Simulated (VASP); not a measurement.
All values below come from r2SCAN meta-GGA, VASP's PBE PAW potentials (set 64) (plane waves; VASP).

Input for VASP

### POSCAR
```
Pb(100) slab
1
    3.5283122912     0.0000000000     0.0000000000
    0.0000000000     3.5283122912    -0.0000000000
   -0.0000000000    -0.0000000000    25.1001380358
Pb
4
Direct
  0.0000000000   0.5000000000   0.3509040000
  0.5000000000   0.0000000000   0.4503010000
  0.0000000000   0.5000000000   0.5496990000
  0.5000000000   0.0000000000   0.6490960000
```

**INCAR**
```
NELM=100
LASPH=.True.
IDIPOL=3
LMAXMIX=4   # l cut-off of mixed one-centre charges
LCHARG=.False.
ALGO=Normal   # blocked Davidson
ENCUT=400   # plane-wave cut-off (eV)
SYSTEM=Pb(100) slab
METAGGA=R2SCAN
EDIFFG=-0.03
LDIPOL=.True.
LREAL=.False.   # projection in real space or not
DIPOL=0.5 0.5 0.5
ISMEAR=1   # Methfessel-Paxton
EDIFF=1E-5
LMIXTAU=.True.
NSW=50   # most ionic steps
LWAVE=.True.
PREC=Normal
NELMIN=4
SIGMA=0.1   # width (eV)
IBRION=2   # conjugate gradients
ISIF=2
```

KPOINTS:
```
Automatic mesh
0
Gamma
8 8 1
0 0 0
```

POTCAR, in this order: Pb_d (PBE.64 set). Program: vasp_std.

What VASP printed:

**OSZICAR**
```
...
DAV:   6    -0.224652547337E+03    0.28756E-02   -0.37899E-03  1064   0.385E-01    0.548E-02
DAV:   7    -0.224651155617E+03    0.13917E-02   -0.13781E-03  1026   0.257E-01    0.336E-02
DAV:   8    -0.224651449568E+03   -0.29395E-03   -0.45140E-03   990   0.378E-01    0.104E-02
DAV:   9    -0.224651665145E+03   -0.21558E-03   -0.12772E-04  1048   0.828E-02    0.101E-02
DAV:  10    -0.224651670886E+03   -0.57415E-05   -0.72372E-05   832   0.754E-02
   8 F= -.22465167E+03 E0= -.22465153E+03  d E =-.649044E-02
       N       E                     dE             d eps       ncg     rms          rms(c)
DAV:   1    -0.224171052350E+03    0.48061E+00   -0.89789E+01  1162   0.526E+01    0.871E-01
DAV:   2    -0.224718089242E+03   -0.54704E+00   -0.38522E+00  1373   0.158E+01    0.418E-01
DAV:   3    -0.224669489018E+03    0.48600E-01   -0.15531E-01  1305   0.537E+00    0.287E-01
DAV:   4    -0.224665437626E+03    0.40514E-02   -0.13775E-02  1173   0.106E+00    0.225E-01
DAV:   5    -0.224657320026E+03    0.81176E-02   -0.14279E-02  1056   0.944E-01    0.116E-01
DAV:   6    -0.224648706343E+03    0.86137E-02   -0.85589E-03  1080   0.590E-01    0.780E-02
DAV:   7    -0.224651117137E+03   -0.24108E-02   -0.14966E-03  1084   0.280E-01    0.521E-02
DAV:   8    -0.224649311762E+03    0.18054E-02   -0.80813E-03   990   0.449E-01    0.167E-02
DAV:   9    -0.224649555613E+03   -0.24385E-03   -0.21707E-04  1217   0.130E-01    0.148E-02
DAV:  10    -0.224649534752E+03    0.20861E-04   -0.61389E-06   735   0.184E-02    0.150E-02
DAV:  11    -0.224649333069E+03    0.20168E-03   -0.64490E-04  1184   0.204E-01    0.109E-02
DAV:  12    -0.224649794833E+03   -0.46176E-03   -0.11962E-04   758   0.775E-02    0.677E-03
DAV:  13    -0.224650050114E+03   -0.25528E-03   -0.51993E-04  1016   0.172E-01    0.568E-03
DAV:  14    -0.224650132242E+03   -0.82128E-04   -0.79323E-05   876   0.768E-02    0.622E-03
DAV:  15    -0.224650228966E+03   -0.96725E-04   -0.97035E-05   811   0.828E-02    0.311E-03
DAV:  16    -0.224650227362E+03    0.16045E-05   -0.41285E-05   775   0.576E-02
   9 F= -.22465023E+03 E0= -.22465001E+03  d E =-.504691E-02
       N       E                     dE             d eps       ncg     rms          rms(c)
DAV:   1    -0.224389571443E+03    0.26066E+00   -0.40353E+01  1106   0.338E+01    0.701E-01
DAV:   2    -0.224559019599E+03   -0.16945E+00   -0.18675E+00  1352   0.116E+01    0.335E-01
DAV:   3    -0.224615238336E+03   -0.56219E-01   -0.44547E-02  1100   0.187E+00    0.213E-01
DAV:   4    -0.224624928509E+03   -0.96902E-02   -0.30041E-03  1435   0.924E-01    0.160E-01
DAV:   5    -0.224644044635E+03   -0.19116E-01   -0.78203E-03  1212   0.947E-01    0.603E-02
DAV:   6    -0.224642232092E+03    0.18125E-02   -0.18017E-03  1034   0.611E-01    0.581E-02
DAV:   7    -0.224644541858E+03   -0.23098E-02   -0.23546E-04  1064   0.148E-01    0.494E-02
DAV:   8    -0.224651286265E+03   -0.67444E-02   -0.26622E-03  1278   0.550E-01    0.144E-02
DAV:   9    -0.224651288474E+03   -0.22091E-05   -0.43030E-04  1094   0.191E-01    0.920E-03
DAV:  10    -0.224651664878E+03   -0.37640E-03   -0.80451E-05   800   0.124E-01    0.736E-03
DAV:  11    -0.224652350594E+03   -0.68572E-03   -0.36279E-04  1019   0.119E-01    0.487E-03
DAV:  12    -0.224652328643E+03    0.21951E-04   -0.30427E-05   855   0.470E-02    0.370E-03
DAV:  13    -0.224652325019E+03    0.36242E-05   -0.19372E-06   627   0.142E-02
  10 F= -.22465233E+03 E0= -.22465207E+03  d E =-.714457E-02
       N       E                     dE             d eps       ncg     rms          rms(c)
DAV:   1    -0.224649593754E+03    0.27349E-02   -0.89318E-01  1107   0.477E+00    0.713E-02
DAV:   2    -0.224648771190E+03    0.82256E-03   -0.23013E-02  1342   0.145E+00    0.420E-02
DAV:   3    -0.224651193222E+03   -0.24220E-02   -0.16624E-03  1002   0.280E-01    0.251E-02
DAV:   4    -0.224651273899E+03   -0.80676E-04   -0.74736E-04  1231   0.295E-01    0.165E-02
DAV:   5    -0.224652372590E+03   -0.10987E-02   -0.52256E-04  1121   0.192E-01    0.943E-03
DAV:   6    -0.224652815292E+03   -0.44270E-03   -0.74968E-04   990   0.190E-01    0.503E-03
DAV:   7    -0.224653170400E+03   -0.35511E-03   -0.96038E-05   761   0.914E-02    0.480E-03
DAV:   8    -0.224653140675E+03    0.29725E-04   -0.78234E-06   752   0.365E-02    0.379E-03
DAV:   9    -0.224653352114E+03   -0.21144E-03   -0.27774E-04   862   0.103E-01    0.220E-03
DAV:  10    -0.224653482245E+03   -0.13013E-03   -0.29568E-05   677   0.417E-02    0.228E-03
DAV:  11    -0.224653655149E+03   -0.17290E-03   -0.30853E-05   695   0.479E-02    0.134E-03
DAV:  12    -0.224653609921E+03    0.45228E-04   -0.30406E-05   687   0.461E-02    0.110E-03
DAV:  13    -0.224653603700E+03    0.62203E-05   -0.27535E-06   740   0.202E-02
  11 F= -.22465360E+03 E0= -.22465336E+03  d E =-.127868E-02
       N       E                     dE             d eps       ncg     rms          rms(c)
DAV:   1    -0.224612761443E+03    0.40848E-01   -0.79708E+00  1107   0.145E+01    0.312E-01
DAV:   2    -0.224654215366E+03   -0.41454E-01   -0.30443E-01  1360   0.551E+00    0.172E-01
DAV:   3    -0.224656463513E+03   -0.22481E-02   -0.13850E-02  1002   0.837E-01    0.103E-01
DAV:   4    -0.224656861073E+03   -0.39756E-03   -0.26106E-03  1233   0.597E-01    0.721E-02
DAV:   5    -0.224655989406E+03    0.87167E-03   -0.50078E-03  1234   0.791E-01    0.221E-02
DAV:   6    -0.224655309016E+03    0.68039E-03   -0.15772E-03  1176   0.490E-01    0.212E-02
DAV:   7    -0.224655282700E+03    0.26316E-04   -0.65308E-05   959   0.706E-02    0.192E-02
DAV:   8    -0.224655632622E+03   -0.34992E-03   -0.14978E-03  1128   0.295E-01    0.123E-02
DAV:   9    -0.224655937323E+03   -0.30470E-03   -0.18973E-04  1134   0.135E-01    0.979E-03
DAV:  10    -0.224656055739E+03   -0.11842E-03   -0.65904E-05   794   0.774E-02    0.769E-03
DAV:  11    -0.224656215677E+03   -0.15994E-03   -0.20378E-04  1000   0.131E-01    0.314E-03
DAV:  12    -0.224656191733E+03    0.23944E-04   -0.41503E-05   767   0.563E-02    0.179E-03
DAV:  13    -0.224656222230E+03   -0.30497E-04   -0.62336E-05   770   0.706E-02    0.168E-03
DAV:  14    -0.224656221899E+03    0.33062E-06   -0.27505E-05   653   0.567E-02
  12 F= -.22465622E+03 E0= -.22465608E+03  d E =-.389688E-02
       N       E                     dE             d eps       ncg     rms          rms(c)
DAV:   1    -0.224459703956E+03    0.19652E+00   -0.31863E+01  1107   0.298E+01    0.627E-01
DAV:   2    -0.224662955728E+03   -0.20325E+00   -0.14506E+00  1378   0.105E+01    0.310E-01
DAV:   3    -0.224661590609E+03    0.13651E-02   -0.41958E-02  1013   0.152E+00    0.193E-01
DAV:   4    -0.224663582265E+03   -0.19917E-02   -0.52550E-03  1283   0.936E-01    0.141E-01
DAV:   5    -0.224660925627E+03    0.26566E-02   -0.10623E-02  1249   0.111E+00    0.540E-02
DAV:   6    -0.224657164167E+03    0.37615E-02   -0.38146E-03  1172   0.762E-01    0.499E-02
DAV:   7    -0.224658102853E+03   -0.93869E-03   -0.23552E-04  1154   0.134E-01    0.442E-02
DAV:   8    -0.224658206210E+03   -0.10336E-03   -0.41822E-03  1233   0.515E-01    0.202E-02
DAV:   9    -0.224657928216E+03    0.27799E-03   -0.41879E-04  1298   0.198E-01    0.136E-02
DAV:  10    -0.224657957090E+03   -0.28873E-04   -0.72856E-05   813   0.110E-01    0.119E-02
DAV:  11    -0.224658127125E+03   -0.17004E-03   -0.47262E-04  1056   0.179E-01    0.537E-03
DAV:  12    -0.224658188177E+03   -0.61053E-04   -0.10382E-04   874   0.900E-02    0.268E-03
DAV:  13    -0.224658207962E+03   -0.19785E-04   -0.16882E-04   928   0.106E-01    0.359E-03
DAV:  14    -0.224658144696E+03    0.63266E-04   -0.10098E-04   887   0.744E-02    0.222E-03
DAV:  15    -0.224658098152E+03    0.46544E-04   -0.14208E-05   640   0.312E-02    0.151E-03
DAV:  16    -0.224658195661E+03   -0.97508E-04   -0.35538E-05   749   0.443E-02    0.545E-04
DAV:  17    -0.224658163288E+03    0.32373E-04   -0.10978E-05   627   0.294E-02    0.587E-04
DAV:  18    -0.224658164738E+03   -0.14507E-05   -0.72806E-06   616   0.226E-02
  13 F= -.22465816E+03 E0= -.22465843E+03  d E =-.583972E-02
```

### OUTCAR
```
------------------------ aborting loop because EDIFF is reached ----------------------------------------
  FORCE on cell =-STRESS in cart. coord.  units (eV):
  Direction    XX          YY          ZZ          XY          YZ          ZX
  --------------------------------------------------------------------------------------
  Total       -1.8821531     -1.8821531      0.1253402      0.0000000      0.0000000     -0.0000000
  in kB       -9.6506236     -9.6506236      0.6426743      0.0000000      0.0000000     -0.0000000
  external PRESSURE =      -6.2195243 kB  Pullay stress =       0.0000000 kB
  volume of cell :      312.47
      direct lattice vectors                 reciprocal lattice vectors
     3.528312291  0.000000000  0.000000000     0.283421624  0.000000000  0.000000000
     0.000000000  3.528312291  0.000000000     0.000000000  0.283421624  0.000000000
     0.000000000  0.000000000 25.100138036     0.000000000  0.000000000  0.039840418
 POSITION                                       TOTAL-FORCE (eV/Angst)
 -----------------------------------------------------------------------------------
      0.00000      1.76416      8.74325         0.000000     -0.000000     -0.022737
      1.76416      0.00000     11.05146         0.000000     -0.000000      0.017245
      0.00000      1.76416     14.04868         0.000000      0.000000     -0.017245
      1.76416      0.00000     16.35689        -0.000000     -0.000000      0.022737
 -----------------------------------------------------------------------------------
    total drift:                                0.000000      0.000000      0.000000
  FREE ENERGIE OF THE ION-ELECTRON SYSTEM (eV)
  ---------------------------------------------------
  free  energy   TOTEN  =      -224.6581647383 eV

  energy  without entropy=     -224.6589632765  energy(sigma->0) =     -224.65843092

 reached required accuracy - stopping structural energy minimisation
```
(Selected blocks of OUTCAR.)

**CONTCAR**
```
Pb(100) slab
   1.00000000000000
     3.5283122911999998    0.0000000000000000    0.0000000000000000
     0.0000000000000000    3.5283122911999998    0.0000000000000000
     0.0000000000000000    0.0000000000000000   25.1001380358000006
  Pb
     4
Direct
     0.0000000000000000    0.5000000000000000    0.3483348546275636
     0.5000000000000000    0.0000000000000000    0.4402947569859031
     0.0000000000000000    0.5000000000000000    0.5597052430140970
     0.5000000000000000    0.0000000000000000    0.6516651453724365
```

File OUTCAR:
```
 val. band max:        0.3004450210   @ k =   0.5000   0.3750   0.0000

 cond. band min:       0.4917519675   @ k =   0.3750   0.2500   0.0000


 Fermi energy:         0.3271697195

 k-point     1 :       0.0000    0.0000    0.0000
  band No.  band energies     occupation
      1     -17.4626      2.00000
      2     -17.4492      2.00000
      3     -17.3434      2.00000
      4     -17.3280      2.00000
      5     -17.3263      2.00000
      6     -17.3177      2.00000
      7     -17.2678      2.00000
      8     -17.2678      2.00000
      9     -17.2370      2.00000
     10     -17.2370      2.00000
     11     -17.1677      2.00000
     12     -17.1649      2.00000
     13     -17.1598      2.00000
     14     -17.1593      2.00000
     15     -17.0562      2.00000
     16     -17.0512      2.00000
     17     -17.0413      2.00000
     18     -17.0413      2.00000
     19     -17.0182      2.00000
     20     -17.0182      2.00000
     21     -11.3641      2.00000
     22     -10.9814      2.00000
     23      -8.5579      2.00000
     24      -7.5503      2.00000
     25      -2.1053      2.00000
     26      -0.2758      2.00000
     27       2.4317      0.00000
     28       2.9898      0.00000
     29       2.9898      0.00000
     30       3.5021      0.00000
     31       3.5021      0.00000
     32       4.0231      0.00000
     33       4.3473      0.00000

 k-point     2 :       0.1250    0.0000    0.0000
  band No.  band energies     occupation
      1     -17.4364      2.00000
      2     -17.4246      2.00000
      3     -17.3244      2.00000
      4     -17.3140      2.00000
      5     -17.3090      2.00000
      6     -17.2989      2.00000
      7     -17.2690      2.00000
      8     -17.2644      2.00000
      9     -17.2406      2.00000
     10     -17.2366      2.00000
     11     -17.1811      2.00000
     12     -17.1796      2.00000
     13     -17.1589      2.00000
     14     -17.1536      2.00000
     15     -17.0615      2.00000
...
```

Unless said otherwise, spin-orbit coupling is left out, though it shifts the bands of the heavy elements here.

The cell is a thin slab with vacuum, built from Pb (fcc): (100) face. It is a metal: the number of filled bands changes from k-point to k-point. The "val. band max" and "cond. band min" are only the highest filled and lowest empty levels on the 8 × 8 × 1 mesh, and their distance is no band gap.
